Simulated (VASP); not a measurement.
Consider the following.

```xyz
54
Lattice="0.0000 7.8340 7.8340 7.8340 0.0000 7.8340 7.8340 7.8340 0.0000" Properties=species:S:1:pos:R:3 pbc="T T T"
Mg     0.0000     0.0000     0.0000
Mg     2.6113     2.6113     0.0000
Mg     5.2226     5.2226     0.0000
Mg     2.6113     0.0000     2.6113
Mg     5.2226     2.6113     2.6113
Mg     7.8340     5.2226     2.6113
Mg     5.2226     0.0000     5.2226
Mg     7.8340     2.6113     5.2226
Mg    10.4453     5.2226     5.2226
Mg     0.0000     2.6113     2.6113
Mg     2.6113     5.2226     2.6113
Mg     5.2226     7.8340     2.6113
Mg     2.6113     2.6113     5.2226
Mg     5.2226     5.2226     5.2226
Mg     5.2226     2.6113     7.8340
Mg     7.8340     5.2226     7.8340
Mg    10.4453     7.8340     7.8340
Mg     0.0000     5.2226     5.2226
Mg     2.6113     7.8340     5.2226
Mg     5.2226    10.4453     5.2226
Mg     2.6113     5.2226     7.8340
Mg     5.2226     7.8340     7.8340
Mg     7.8340    10.4453     7.8340
Mg     5.2226     5.2226    10.4453
Mg     7.8340     7.8340    10.4453
Mg    10.4453    10.4453    10.4453
S      2.6113     2.6113     2.6113
S      5.2226     5.2226     2.6113
S      7.8767     7.8164     2.5866
S      5.2226     2.6113     5.2226
S      7.8074     5.2584     5.2197
S     10.4666     7.8657     5.2197
S      7.8340     2.6113     7.8340
S     10.4453     5.2226     7.8340
S     13.0566     7.8340     7.8340
S      2.6113     5.2226     5.2226
S      5.1895     7.7847     5.2477
S      7.8649    10.4715     5.2501
S      5.2226     5.2226     7.8340
S      7.8248     7.8311     7.8120
S      7.8040     7.7967     5.1945
S     10.4453    10.4453     7.8340
S      7.8340     5.2226    10.4453
S     10.4453     7.8340    10.4453
S     13.0566    10.4453    10.4453
S      2.6113     7.8340     7.8340
S      5.2226    10.4453     7.8340
S      7.8340    13.0566     7.8340
S      5.2226     7.8340    10.4453
S      7.8340    10.4453    10.4453
S     10.4453    13.0566    10.4453
S      7.8340     7.8340    13.0566
S     10.4453    10.4453    13.0566
S     13.0566    13.0566    13.0566
```
Cell charge +1.

Computed with PBE GGA, VASP's PBE PAW potentials (set 64) (plane waves; VASP 6.6.1). Settings: PREC = Normal, LREAL = Auto, ISYM = 0, NELECT = 219.0, EDIFF = 1E-5, 400 eV cut-off, 1×1×1 Γ-centred mesh, Gaussian smearing of 0.050 eV, potentials Mg S. The cell's moment is fixed (NUPDOWN = 1).

The cell is charged, with a uniform compensating background. The supercell is sampled at Γ alone, which is coarse: total energies, pressure and levels can be off, energies of defects by several tenths of an eV. The run has a spin-polarised start.

Task: The ions are relaxed. What does this cell relax into?

Result: 
```xyz
54
Lattice="0.0000 7.8340 7.8340 7.8340 0.0000 7.8340 7.8340 7.8340 0.0000" Properties=species:S:1:pos:R:3 pbc="T T T"
Mg     7.8335     7.8147    15.4601
Mg    10.4436     2.6187     7.8381
Mg    13.0525     5.2277     7.8379
Mg     2.7146     7.8471    10.4741
Mg     5.2208     2.6167     2.6106
Mg     7.8336    12.9685    10.3642
Mg     5.2836     7.8313    13.0531
Mg     7.8343    10.2330    13.0437
Mg    10.5459    13.0874    13.0639
Mg     7.8343     2.6832    10.4835
Mg    10.4461     5.2258    10.4430
Mg    12.9530     7.8454    10.4759
Mg    10.4341    10.4387     5.2325
Mg     5.1216     5.2522     5.2323
Mg     5.2241     2.6169     7.8396
Mg     7.8332     5.2550     7.9091
Mg    10.4310     7.8490     7.8197
Mg     7.8337    12.9791     5.2150
Mg    10.3844     7.8311    13.0524
Mg     5.2342    10.4365     5.2338
Mg     2.6145     5.2276     7.8377
Mg     5.2352     7.8473     7.8219
Mg     7.8338    10.4051     7.7977
Mg     5.2229     5.2245    10.4450
Mg     7.8342     7.8193    10.3729
Mg    10.4477    10.4513    10.4443
S      2.6047     2.6072     2.6184
S      5.2315     5.2363     2.6241
S      7.8348     7.7924     2.9288
S      5.3215     2.6657     5.2302
S      7.8325     5.5385     5.1850
S     10.6307     7.8621     5.2432
S      7.8341     2.5909     7.8286
S     10.4337     5.2326     7.8229
S     13.1471     7.8394     7.8879
S      2.5855     5.2086     5.2282
S      5.0371     7.8594     5.2455
S      7.8342    10.4481     5.2180
S      5.2327     5.2297     7.8269
S      7.8328     7.8270     7.8386
S      7.8332     7.6437     5.0328
S     10.4516    10.4532     7.8346
S      7.8368     5.2193    10.4472
S     10.4181     7.8406    10.4275
S     13.0633    10.4397    10.4550
S      2.5207     7.8395     7.8873
S      5.2156    10.4533     7.8346
S      7.8338    13.0831     7.8427
S      5.2502     7.8399    10.4290
S      7.8341    10.4494    10.4702
S     10.4357    13.0707    10.4582
S      7.8338     7.7412    12.9695
S     10.3469    10.5000    13.0633
S     13.0825    13.0419    13.0616
```
Cell charge +1. The cell ends with 1.00 μB, on the first 30 sites 0.00 0.00 0.00 0.00 0.00 0.00 0.01 0.00 0.00 0.00 0.00 0.00 0.00 0.00 0.00 0.00 0.00 0.00 0.01 0.00 0.00 0.00 0.00 0.00 0.00 0.00 0.00 0.01 0.01 0.00 μB.

Task: How much energy does the relaxation gain?

Result: The energy (σ→0) changes by -18.9 meV/atom, in 43 ionic steps.

The cell is a supercell with a defect, built from a database entry that may be metastable or hypothetical: S_Mg, charge +1.
